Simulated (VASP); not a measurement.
# BaSrTiO3: lattice, mixing energy and gap along the alloy line

Does BaSrTiO3 follow Vegard's rule, and how far does its gap bow? Each composition is one ordered cell with 4 mixed sites.

Method: PBEsol, no spin polarisation; plane waves and PAW (Sr_sv, Ba_sv_GW, Ti_sv, O); cell typed or built by script, in the first sound run; inputs show where later runs differ, in VASP 6.6.1.

## 1. The starting structure

It takes space group P4/mmm (No. 123, tetragonal). The conventional cell has a = 3.953 Å, b = 3.953 Å, c = 7.905 Å, α = 90.00°, β = 90.00°, γ = 90.00°. Nearest to Sr lie 12 O at 2.79 Å. Nearest to Ba lie 12 O at 2.79 Å. Nearest to Ti lie 6 O at 1.98 Å. Nearest to O lie 2 Ti at 1.98 Å and 2 Sr at 2.79 Å and 2 Ba at 2.79 Å. Nearest to O lie 2 Ti at 1.98 Å and 4 Sr at 2.79 Å. 2 of 4 Ba sites hold Sr, ordered to mimic a random alloy; start cell by Vegard's rule. Farther neighbours and most contacts between anions are not listed.

## 2. Relax the crystal, PBEsol

One member in full, x = 0.5: cell and atoms relax from a start by Vegard's rule.

This step took 2 runs in a row; the last is shown.

Level: PBEsol, no spin polarisation; plane waves and PAW (Sr_sv, Ba_sv_GW, Ti_sv, O); cell typed or built by script.

INCAR reads:

```
SYSTEM = BaSrTi2O6
PREC = Accurate
ENCUT = 520
EDIFF = 1E-06
NELM = 120
ISMEAR = 0
SIGMA = 0.02
LREAL = Auto
ALGO = Normal
GGA = PS
NBANDS = 100
LASPH = .TRUE.
LORBIT = 11
LWAVE = .FALSE.
LCHARG = .FALSE.
KPAR = 4
IBRION = 2
NSW = 60
ISIF = 3
EDIFFG = -0.015
POTIM = 0.4
```

POSCAR reads:

```
BaSrTi2O6
1.0
    7.8656881549      0.0000000000      0.0000000000
    0.0000000000      7.8691749579      0.0000000000
    0.0000000000      0.0000000000      3.9345872553
Sr Ba Ti O
2 2 4 12
Direct
    0.0000000000      0.0000000000      0.0000000000
    0.0000000000      0.5000000000      0.0000000000
    0.5000000000      0.0000000000      0.0000000000
    0.5000000000      0.5000000000      0.0000000000
    0.2457945982      0.2500000000      0.5000000000
    0.2457945982      0.7500000000      0.5000000000
    0.7542054018      0.2500000000      0.5000000000
    0.7542054018      0.7500000000      0.5000000000
    0.2427551121      0.2500000000      0.0000000000
    0.2427551121      0.7500000000      0.0000000000
    0.7572448879      0.2500000000      0.0000000000
    0.7572448879      0.7500000000      0.0000000000
    0.2427551476      0.0000000000      0.5000000000
    0.2427551476      0.5000000000      0.5000000000
    0.7572448524      0.0000000000      0.5000000000
    0.7572448524      0.5000000000      0.5000000000
    0.0000000000      0.2500000000      0.5000000000
    0.0000000000      0.7500000000      0.5000000000
    0.5000000000      0.2500000000      0.5000000000
    0.5000000000      0.7500000000      0.5000000000
```

KPOINTS reads:

```
Automatic mesh
0
Gamma
3 3 6
0 0 0
```

PAW data sets: Sr_sv, Ba_sv_GW, Ti_sv and O (PBE family, release 64).

On the command line:

```
mpirun -np 4 vasp_std
```

The program printed:

```text
[banner, memory and clock lines left out]
running    4 mpi-ranks, on    1 nodes
[...]
|                                                                             |
|               ----> ADVICE to this user running VASP <----                  |
|                                                                             |
|     You enforced a specific xc type in the INCAR file but a different       |
|     [... a line on the potential file left out ...]
|     I HOPE YOU KNOW WHAT YOU ARE DOING!                                     |
|                                                                             |

 LDA part: xc-table for (Slater+PW92), standard interpolation
 POSCAR, INCAR and KPOINTS ok, starting setup
[...]
entering main loop
       N       E                     dE             d eps       ncg     rms          rms(c)
DAV:   1     0.271327273240E+04    0.27133E+04   -0.71886E+04  3200   0.182E+03
DAV:   2     0.402290624357E+03   -0.23110E+04   -0.22106E+04  3200   0.632E+02
DAV:   3    -0.150240841765E+03   -0.55253E+03   -0.52805E+03  4568   0.259E+02
DAV:   4    -0.207333524133E+03   -0.57093E+02   -0.56658E+02  5712   0.124E+02
[...]
DAV:  17    -0.171111079160E+03   -0.10206E-05   -0.25868E-05  4528   0.203E-02    0.128E-02
DAV:  18    -0.171111076700E+03    0.24598E-05   -0.61535E-06  3624   0.157E-02    0.296E-03
DAV:  19    -0.171111076670E+03    0.30363E-07   -0.53701E-07  2060   0.615E-03
   1 F= -.17111108E+03 E0= -.17111108E+03  d E =-.171111E+03
[...]
reached required accuracy - stopping structural energy minimisation
```

The job ended after 3.3 min (4 MPI ranks of Intel Xeon 6975P-C (Granite Rapids), shared host; peak memory 1.9 GiB; 8.6 min of CPU time).

Lines that name or quote the potential files are left out of all logs, and their timing lines are given in words.

OUTCAR, selected parts (step 2):

```text
  Total       -0.0411206     -0.0397698     -0.0402532      0.0000000      0.0000000      0.0000000
  in kB       -0.2705235     -0.2616368     -0.2648167      0.0000000      0.0000000      0.0000000
  external PRESSURE =      -0.2656590 kB  Pullay stress =       0.0000000 kB

 POSITION                                       TOTAL-FORCE (eV/Angst)
 -----------------------------------------------------------------------------------
      0.00000      0.00000      0.00000        -0.000000      0.000000     -0.000000
      0.00000      3.93459      0.00000        -0.000000      0.000000     -0.000000
      3.93284      0.00000      0.00000        -0.000000      0.000000     -0.000000
      3.93284      3.93459      0.00000        -0.000000      0.000000     -0.000000
      1.93334      1.96729      1.96729        -0.005988      0.000000     -0.000000
      1.93334      5.90188      1.96729        -0.005988     -0.000000      0.000000
      5.93234      1.96729      1.96729         0.005988     -0.000000      0.000000
      5.93234      5.90188      1.96729         0.005988     -0.000000     -0.000000
      1.90944      1.96729      0.00000        -0.001507      0.000000     -0.000000
      1.90944      5.90188      0.00000        -0.001507      0.000000      0.000000
      5.95625      1.96729      0.00000         0.001507     -0.000000     -0.000000
      5.95625      5.90188      0.00000         0.001507     -0.000000      0.000000
      1.90944      0.00000      1.96729        -0.001523      0.000000     -0.000000
      1.90944      3.93459      1.96729        -0.001523      0.000000      0.000000
[...]
-----------------------------------------------------------------------------------
    total drift:                                0.000000     -0.000000     -0.000000

  FREE ENERGIE OF THE ION-ELECTRON SYSTEM (eV)
  ---------------------------------------------------
  free  energy   TOTEN  =      -171.1110766696 eV

  energy  without entropy=     -171.1110766696  energy(sigma->0) =     -171.11107667

 reached required accuracy - stopping structural energy minimisation

[... 3 further parts left out ...]
[key lines of the parts left out:]
E-fermi :   5.0281
```

Numbers from this step:

```
energy(sigma→0) of the program : -171.1111 eV
stress, compression positive   : xx, yy, zz -0.03, -0.03, -0.03 GPa
volume                         : 243.537 Å³
ionic steps                    : 1
```

## 3. Gap at another level, r2SCAN

The relaxed cell is solved again at a level better suited to gaps.

Level: r2SCAN, no spin polarisation; plane waves and PAW (Sr_sv, Ba_sv_GW, Ti_sv, O); cell typed or built by script.

INCAR reads:

```
SYSTEM = BaSrTi2O6
PREC = Accurate
ENCUT = 520
EDIFF = 1E-06
NELM = 100
ISMEAR = 0
SIGMA = 0.02
LREAL = .FALSE.
ALGO = Normal
METAGGA = R2SCAN
LASPH = .TRUE.
NBANDS = 86
LWAVE = .FALSE.
LCHARG = .FALSE.
KPAR = 4
```

POSCAR is that of step 2.

KPOINTS is that of step 2.

On the command line:

```
mpirun -np 4 vasp_std
```

The program printed:

```text
[banner, memory and clock lines left out]
running    4 mpi-ranks, on    1 nodes
[...]
|                                                                             |
|               ----> ADVICE to this user running VASP <----                  |
|                                                                             |
|     You have a (more or less) 'large supercell' and for larger cells it     |
|     might be more efficient to use real-space projection operators.         |
|     Therefore, try LREAL= Auto in the INCAR file.                           |
|     Mind: For very accurate calculation, you might also keep the            |
|     reciprocal projection scheme (i.e. LREAL=.FALSE.).                      |
|                                                                             |

 [... a notice as in an earlier step ...]

 LDA part: xc-table for (None), standard interpolation
 POSCAR, INCAR and KPOINTS ok, starting setup
[...]
entering main loop
       N       E                     dE             d eps       ncg     rms          rms(c)
DAV:   1     0.283607358617E+04    0.28361E+04   -0.74892E+04  2752   0.215E+03
DAV:   2     0.446079589973E+03   -0.23900E+04   -0.23521E+04  2792   0.785E+02
DAV:   3    -0.266329605057E+03   -0.71241E+03   -0.68746E+03  4664   0.382E+02
DAV:   4    -0.365294491719E+03   -0.98965E+02   -0.98638E+02  5120   0.167E+02
[...]
DAV:  17    -0.278110884968E+03   -0.64168E-05   -0.34007E-05  3776   0.227E-02    0.152E-02
DAV:  18    -0.278110880572E+03    0.43964E-05   -0.16251E-05  3416   0.211E-02    0.552E-03
DAV:  19    -0.278110881158E+03   -0.58642E-06   -0.51233E-06  2938   0.116E-02
   1 F= -.27811088E+03 E0= -.27811088E+03  d E =-.168528E-11
```

Wall time 4.1 min (4 MPI ranks); peak memory 2.2 GiB.

From OUTCAR (step 3):

```text
  Total        4.7674935      4.7705735      4.7699419      0.0000000      0.0000000      0.0000000
  in kB       31.3642991     31.3845617     31.3804066      0.0000000      0.0000000      0.0000000
  external PRESSURE =      31.3764225 kB  Pullay stress =       0.0000000 kB

 POSITION                                       TOTAL-FORCE (eV/Angst)
 -----------------------------------------------------------------------------------
      0.00000      0.00000      0.00000        -0.000000     -0.000000      0.000000
      0.00000      3.93459      0.00000        -0.000000     -0.000000      0.000000
      3.93284      0.00000      0.00000        -0.000000     -0.000000     -0.000000
      3.93284      3.93459      0.00000        -0.000000      0.000000     -0.000000
      1.93334      1.96729      1.96729        -0.029323      0.000000      0.000000
      1.93334      5.90188      1.96729        -0.029323     -0.000000     -0.000000
      5.93234      1.96729      1.96729         0.029323      0.000000     -0.000000
      5.93234      5.90188      1.96729         0.029323      0.000000     -0.000000
      1.90944      1.96729      0.00000        -0.035652      0.000000      0.000000
      1.90944      5.90188      0.00000        -0.035652      0.000000      0.000000
      5.95625      1.96729      0.00000         0.035652      0.000000     -0.000000
      5.95625      5.90188      0.00000         0.035652      0.000000     -0.000000
      1.90944      0.00000      1.96729        -0.035672     -0.000000     -0.000000
      1.90944      3.93459      1.96729        -0.035672     -0.000000      0.000000
[...]
-----------------------------------------------------------------------------------
    total drift:                                0.000000     -0.000000     -0.000000

  FREE ENERGIE OF THE ION-ELECTRON SYSTEM (eV)
  ---------------------------------------------------
  free  energy   TOTEN  =      -278.1108811584 eV

  energy  without entropy=     -278.1108811584  energy(sigma->0) =     -278.11088116

[... 1 part as in an earlier step ...]

[... 2 further parts left out ...]
[key lines of the parts left out:]
E-fermi :   4.7332
```

Numbers from this step:

| Quantity | Value |
| --- | --- |
| energy(sigma→0) of the program | -278.1109 eV |
| stress, compression positive | xx, yy, zz 3.14, 3.14, 3.14 GPa |

The run ends at a pressure of 3.14 GPa, with forces up to 0.036 eV/Å.

## 4. All members

The other members went through these steps as far as the tables show, with one cutoff; 12 runs are not shown. The session took 5.6 core hours (wall time by ranks) on a shared machine.

```
    x  volume (Å³/atom)  edge of a cube with the volume of 5 atoms (Å)  energy above the line between the ends (meV a mixed site)  gap, PBEsol (eV)  gap, r2SCAN (eV)
0.000            12.533                                          3.972                                                      0.000             1.790             2.233
0.250            12.357                                          3.953                                                      5.795             1.793             2.244
0.500            12.177                                          3.934                                                      2.507             1.796             2.257
0.750            12.001                                          3.915                                                      4.544                 ?                 ?
1.000            11.829                                          3.896                                                      0.000             1.812             2.291
```

## 5. A fit to the known rows

The column to fit: gap, r2SCAN (eV).

A least-squares parabola through the 4 rows shown, with x the share of Sr: E = 0.01782 x² + 0.03995 x + 2.233 (eV), r.m.s. residual 4.8e-5 eV.

At x = 0.75 this predicts 2.2729 eV.

## 6. The withheld row

The calculation gives 2.2731 eV, so the prediction is 0.0002 eV too low.

## 7. Results

| Property | Result |
| --- | --- |
| bowing parameter from the rows fitted, r2SCAN | 0.02 eV |
| error of the predicted gap | -0.2 meV |
| slope of edge of a cube with the volume of 5 atoms (Å) in x | -0.076 |

Written as (1 − x)E₀ + xE₁ − b x(1 − x), the parabola has b = 0.02 eV. The column edge of a cube with the volume of 5 atoms (Å) departs from the line between the ends by at most 0.000 Å of a span of 0.076 Å. The mixing energies, up to 5.8 meV a site, do not follow Ω x(1 − x). Small ordered cells, some of them layered, can bow far more than a random alloy does. One small ordered cell stands for each composition, so disorder is sampled once; gaps are read on the mesh. The perovskite cells are held without polar shifts or tilts by their symmetry. All gaps belong to cells relaxed at PBEsol. Temperature, zero-point motion and excitons are left out.

[Lines on the potential files, build, host, timing and source positions are cut from VASP's logs without a mark.]

[Logs are printed without paths, hosts, clocks, repeated set-up lines and the standing remarks that a program may print on its own settings, such as how far it seeks lower states.]

[Hosts, paths, dates, database ids (printed as entryN), source tags and the programs' standing remarks are cut or masked in the printed files.]

[In band tables of VASP the shares of atoms and orbitals are scaled to a sum of 1 inside the atoms' spheres.]
